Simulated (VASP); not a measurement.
A VASP calculation is set up with these files.

File KPOINTS:
```
Automatic mesh
0
Gamma
6 6 4
0 0 0
```

POSCAR:
```
SiC
1
    1.5400000000    -2.6673580000     0.0000000000
    1.5400000000     2.6673580000     0.0000000000
    0.0000000000     0.0000000000     5.0500000000
Si C
2 2
Direct
  0.6666670000   0.3333330000   0.5000000000
  0.3333330000   0.6666670000   0.0000000000
  0.6666670000   0.3333330000   0.8750000000
  0.3333330000   0.6666670000   0.3750000000
```

**INCAR**
```
SYSTEM = SiC
PREC = Accurate
ENCUT = 300
EDIFF = 1E-6
NELM = 100
ALGO = Normal
LREAL = .FALSE.
LASPH = .TRUE.
ISMEAR = 0
SIGMA = 0.05
GGA = PE
LWAVE = .FALSE.
LCHARG = .FALSE.
ISIF = 3
IBRION = 2
NSW = 40
EDIFFG = -0.01
```

POTCAR, in this order: Si C (PBE.64 set). Program: vasp_std.

The resulting files:

standard output:
```
...
       N       E                     dE             d eps       ncg     rms          rms(c)
DAV:   1     0.143848185485E+02    0.14385E+02   -0.52891E+03   512   0.758E+02
DAV:   2    -0.317531460880E+02   -0.46138E+02   -0.42441E+02   724   0.148E+02
DAV:   3    -0.335249256642E+02   -0.17718E+01   -0.17664E+01   660   0.289E+01
DAV:   4    -0.335412033937E+02   -0.16278E-01   -0.16271E-01   600   0.328E+00
DAV:   5    -0.335414757593E+02   -0.27237E-03   -0.27233E-03   660   0.386E-01    0.124E+01
DAV:   6    -0.302352717115E+02    0.33062E+01   -0.91469E+00   604   0.190E+01    0.567E+00
DAV:   7    -0.301205679677E+02    0.11470E+00   -0.95643E-01   644   0.616E+00    0.237E+00
DAV:   8    -0.301051451044E+02    0.15423E-01   -0.49524E-02   588   0.157E+00    0.506E-01
DAV:   9    -0.301044182945E+02    0.72681E-03   -0.64020E-03   608   0.604E-01    0.131E-01
DAV:  10    -0.301046753406E+02   -0.25705E-03   -0.60755E-04   576   0.177E-01    0.504E-02
DAV:  11    -0.301046897594E+02   -0.14419E-04   -0.84025E-05   608   0.723E-02    0.110E-02
DAV:  12    -0.301046910268E+02   -0.12674E-05   -0.35885E-06   588   0.145E-02    0.223E-03
DAV:  13    -0.301046913842E+02   -0.35741E-06   -0.17338E-07   340   0.353E-03
   1 F= -.30104691E+02 E0= -.30104691E+02  d E =-.301047E+02
 bond charge predicted
       N       E                     dE             d eps       ncg     rms          rms(c)
DAV:   1    -0.301167424198E+02   -0.12051E-01   -0.12321E+00   588   0.950E+00    0.128E+00
DAV:   2    -0.300969252088E+02    0.19817E-01   -0.44456E-02   592   0.162E+00    0.687E-01
DAV:   3    -0.300911483181E+02    0.57769E-02   -0.11125E-02   588   0.725E-01    0.118E-01
DAV:   4    -0.300906379461E+02    0.51037E-03   -0.93884E-04   600   0.216E-01    0.570E-02
DAV:   5    -0.300905677304E+02    0.70216E-04   -0.74524E-05   576   0.634E-02    0.542E-02
DAV:   6    -0.300905703269E+02   -0.25966E-05   -0.68043E-06   600   0.228E-02    0.269E-02
DAV:   7    -0.300905679294E+02    0.23975E-05   -0.24544E-06   428   0.112E-02    0.238E-03
DAV:   8    -0.300905678437E+02    0.85699E-07   -0.26830E-07   284   0.432E-03
   2 F= -.30090568E+02 E0= -.30090568E+02  d E =0.141235E-01
 trial-energy change:    0.014124  1 .order    0.015458   -0.074647    0.105564
 bond charge predicted
       N       E                     dE             d eps       ncg     rms          rms(c)
DAV:   1    -0.301295762091E+02   -0.39008E-01   -0.39886E-01   584   0.533E+00    0.727E-01
DAV:   2    -0.301230004511E+02    0.65758E-02   -0.13201E-02   588   0.895E-01    0.394E-01
DAV:   3    -0.301210554860E+02    0.19450E-02   -0.39625E-03   576   0.427E-01    0.670E-02
DAV:   4    -0.301208797341E+02    0.17575E-03   -0.38777E-04   580   0.136E-01    0.306E-02
DAV:   5    -0.301208487120E+02    0.31022E-04   -0.31064E-05   572   0.409E-02    0.298E-02
DAV:   6    -0.301208441606E+02    0.45514E-05   -0.27409E-06   548   0.145E-02    0.190E-02
DAV:   7    -0.301208448399E+02   -0.67927E-06   -0.13067E-06   308   0.826E-03
   3 F= -.30120845E+02 E0= -.30120845E+02  d E =-.161535E-01
 ZBRENT: interpolating
 bond charge predicted
       N       E                     dE             d eps       ncg     rms          rms(c)
DAV:   1    -0.301208440954E+02    0.65189E-07   -0.83960E-05   592   0.772E-02    0.111E-02
DAV:   2    -0.301208430400E+02    0.10554E-05   -0.28237E-06   568   0.129E-02    0.619E-03
DAV:   3    -0.301208429593E+02    0.80768E-07   -0.69326E-07   288   0.603E-03
   4 F= -.30120843E+02 E0= -.30120843E+02  d E =-.161516E-01
 ZBRENT: accuracy reached
 bond charge predicted
       N       E                     dE             d eps       ncg     rms          rms(c)
DAV:   1    -0.301209131016E+02   -0.70062E-04   -0.21425E-03   604   0.410E-01    0.311E-02
DAV:   2    -0.301208885365E+02    0.24565E-04   -0.55996E-05   612   0.642E-02    0.165E-02
DAV:   3    -0.301208762806E+02    0.12256E-04   -0.24074E-05   624   0.393E-02    0.264E-03
DAV:   4    -0.301208764490E+02   -0.16835E-06   -0.27018E-06   464   0.126E-02
   5 F= -.30120876E+02 E0= -.30120876E+02  d E =-.334897E-04
 trial-energy change:   -0.000033  1 .order   -0.000033   -0.000089    0.000022
 bond charge predicted
       N       E                     dE             d eps       ncg     rms          rms(c)
DAV:   1    -0.301208801253E+02   -0.38447E-05   -0.87171E-05   596   0.824E-02    0.633E-03
DAV:   2    -0.301208790955E+02    0.10298E-05   -0.21736E-06   528   0.127E-02    0.335E-03
DAV:   3    -0.301208786004E+02    0.49514E-06   -0.10046E-06   296   0.831E-03
   6 F= -.30120879E+02 E0= -.30120879E+02  d E =-.356411E-04
 reached required accuracy - stopping structural energy minimisation
```

OUTCAR:
```
------------------------ aborting loop because EDIFF is reached ----------------------------------------
  FORCE on cell =-STRESS in cart. coord.  units (eV):
  Direction    XX          YY          ZZ          XY          YZ          ZX
  --------------------------------------------------------------------------------------
  Total        0.0196387      0.0196387      0.0306751     -0.0000000      0.0000000      0.0000000
  in kB        0.7755436      0.7755435      1.2113792     -0.0000000      0.0000000      0.0000000
  external PRESSURE =       0.9208221 kB  Pullay stress =       0.0000000 kB
  volume of cell :       40.57
      direct lattice vectors                 reciprocal lattice vectors
     1.528359476 -2.647196027 -0.000000000     0.327148166 -0.188879099  0.000000000
     1.528359476  2.647196027  0.000000000     0.327148166  0.188879099  0.000000000
     0.000000000  0.000000000  5.013893712     0.000000000 -0.000000000  0.199445792
  FREE ENERGIE OF THE ION-ELECTRON SYSTEM (eV)
  ---------------------------------------------------
  free  energy   TOTEN  =       -30.1208786004 eV

  energy  without entropy=      -30.1208786004  energy(sigma->0) =      -30.12087860

 reached required accuracy - stopping structural energy minimisation
```
(Selected blocks of OUTCAR.)

Problem. Read the log: what went wrong, and how is it fixed?

Solution. The cause: ENCUT is too low for a cell relaxation, so Pulay stress biases the volume. The run ends without an error. Against the sound run, the energy per atom (σ→0) falls by 0.005 eV/atom; the band gap decreases by 0.04 eV; the volume drops by 3.4 %. To mend it, set ENCUT = 520.

The mended run (PBE GGA, plane waves, VASP's PBE PAW potentials (set 64)) converges, and its OSZICAR ends with
```
   5 F= -.30099667E+02 E0= -.30099667E+02  d E =-.135418E-04
```

The compound is SiC in the wurtzite structure, the rare 2H polytype.
